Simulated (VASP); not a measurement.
These are PBE GGA, VASP's PBE PAW potentials (set 64) (plane waves; VASP 6.6.1) values and carry that method's errors.

Input for VASP

### INCAR
```
SYSTEM = CdF2(110) slab
PREC = Normal
ENCUT = 450
EDIFF = 1E-6
NELM = 100
ALGO = Normal
LREAL = Auto
LASPH = .TRUE.
ISMEAR = 0
SIGMA = 0.05
GGA = PE
LMAXMIX = 4
LWAVE = .FALSE.
LCHARG = .FALSE.
NELMIN = 4
LDIPOL = .TRUE.
IDIPOL = 3
DIPOL = 0.5 0.5 0.5
LVHAR = .TRUE.
LORBIT = 11
```

**POSCAR**
```
CdF2(110) slab
1
    3.8811511410     0.0000000000     0.0000000000
    0.0000000000     5.4887759340     0.0000000000
    0.0000000000     0.0000000000    26.9183390484
F Cd
12 6
Direct
  0.0000000000   0.2639573834   0.3180994292
  0.0000000000   0.7360426166   0.3180994292
  0.5000000000   0.2460231712   0.3928419596
  1.0000000000   0.2499940177   0.4632656036
  1.0000000000   0.7500059823   0.4632656036
  0.5000000000   0.7539768288   0.3928419596
  0.5000000000   0.2500059823   0.5367343964
  0.0000000000   0.2539768288   0.6071580404
  1.0000000000   0.7460231712   0.6071580404
  0.5000000000   0.7499940177   0.5367343964
  0.5000000000   0.2360426166   0.6819005708
  0.5000000000   0.7639573834   0.6819005708
  0.5000000000   0.5000000000   0.3253896061
  1.0000000000   1.0000000000   0.3879756853
  0.5000000000   0.5000000000   0.4657252247
  1.0000000000   1.0000000000   0.5342747753
  0.5000000000   0.5000000000   0.6120243147
  1.0000000000   1.0000000000   0.6746103939
```

### KPOINTS
```
Automatic mesh
0
Gamma
5 4 1
0 0 0
```

POTCAR, in this order: F Cd (PBE.64 set). Program: vasp_std. Read from the step before: WAVECAR.

Output of the run:

### OSZICAR
```
       N       E                     dE             d eps       ncg     rms          rms(c)
DAV:   1    -0.641651311477E+02   -0.64165E+02   -0.10492E-05  1714   0.566E-02    0.601E-03
DAV:   2    -0.641651314997E+02   -0.35205E-06   -0.79841E-06  1780   0.176E-02    0.288E-03
DAV:   3    -0.641651312513E+02    0.24836E-06   -0.16475E-07  1126   0.610E-03    0.204E-03
DAV:   4    -0.641651310762E+02    0.17515E-06   -0.31388E-07  1124   0.747E-03
   1 F= -.64165131E+02 E0= -.64165131E+02  d E =-.246081E-15
```

### OUTCAR
```
------------------------ aborting loop because EDIFF is reached ----------------------------------------
  FORCE on cell =-STRESS in cart. coord.  units (eV):
  Direction    XX          YY          ZZ          XY          YZ          ZX
  --------------------------------------------------------------------------------------
  Total      -10.4991128     -2.6524057     -3.8171341      0.0000000      0.0000000      0.0000000
  in kB      -29.3345120     -7.4108192    -10.6650694      0.0000000      0.0000000      0.0000000
  external PRESSURE =     -15.8034669 kB  Pullay stress =       0.0000000 kB
  volume of cell :      573.44
      direct lattice vectors                 reciprocal lattice vectors
     3.881151141  0.000000000  0.000000000     0.257655516  0.000000000  0.000000000
     0.000000000  5.488775934  0.000000000     0.000000000  0.182189984  0.000000000
     0.000000000  0.000000000 26.918339048     0.000000000  0.000000000  0.037149395
 POSITION                                       TOTAL-FORCE (eV/Angst)
 -----------------------------------------------------------------------------------
      0.00000      1.44880      8.56271         0.000000     -0.005741      0.006029
      0.00000      4.03997      8.56271         0.000000      0.005741      0.006029
      1.94058      1.35037     10.57465         0.000000      0.025690      0.006301
      0.00000      1.37216     12.47034         0.000000      0.008167     -0.001178
      0.00000      4.11661     12.47034         0.000000     -0.008167     -0.001178
      1.94058      4.13841     10.57465         0.000000     -0.025690      0.006301
      1.94058      1.37223     14.44800         0.000000     -0.008167      0.001178
      0.00000      1.39402     16.34369         0.000000     -0.025690     -0.006301
      0.00000      4.09475     16.34369         0.000000      0.025690     -0.006301
      1.94058      4.11655     14.44800         0.000000      0.008167      0.001178
      1.94058      1.29559     18.35563        -0.000000      0.005741     -0.006029
      1.94058      4.19319     18.35563         0.000000     -0.005741     -0.006029
      1.94058      2.74439      8.75895         0.000000      0.000000      0.003374
      0.00000      0.00000     10.44366         0.000000      0.000000     -0.003065
      1.94058      2.74439     12.53655         0.000000      0.000000     -0.004952
      0.00000      0.00000     14.38179         0.000000      0.000000      0.004952
      1.94058      2.74439     16.47468         0.000000      0.000000      0.003065
      0.00000      0.00000     18.15939         0.000000      0.000000     -0.003374
 -----------------------------------------------------------------------------------
    total drift:                               -0.000000      0.000000      0.000000
  FREE ENERGIE OF THE ION-ELECTRON SYSTEM (eV)
  ---------------------------------------------------
  free  energy   TOTEN  =       -64.1651310762 eV

  energy  without entropy=      -64.1651310762  energy(sigma->0) =      -64.16513108

 total charge

# of ion       s       p       d       tot
------------------------------------------
    1        1.752   4.312   0.000   6.063
    2        1.752   4.312   0.000   6.063
    3        1.753   4.338   0.000   6.091
    4        1.753   4.332   0.000   6.085
    5        1.753   4.332   0.000   6.085
    6        1.753   4.338   0.000   6.091
    7        1.753   4.332   0.000   6.085
    8        1.753   4.338   0.000   6.091
    9        1.753   4.338   0.000   6.091
   10        1.753   4.332   0.000   6.085
   11        1.752   4.312   0.000   6.063
   12        1.752   4.312   0.000   6.063
   13        0.241   0.175   9.659  10.074
   14        0.221   0.171   9.675  10.067
   15        0.222   0.175   9.678  10.075
   16        0.222   0.175   9.678  10.075
   17        0.221   0.171   9.675  10.067
   18        0.241   0.175   9.659  10.074
--------------------------------------------------
tot         22.398  52.969  58.022 133.390
```
(Selected blocks of OUTCAR.)

At this cut-off the stress carries a Pulay error, which pulls relaxed volumes low.

The cell is a thin slab with vacuum, built from CdF2 (fluorite): (110) face.
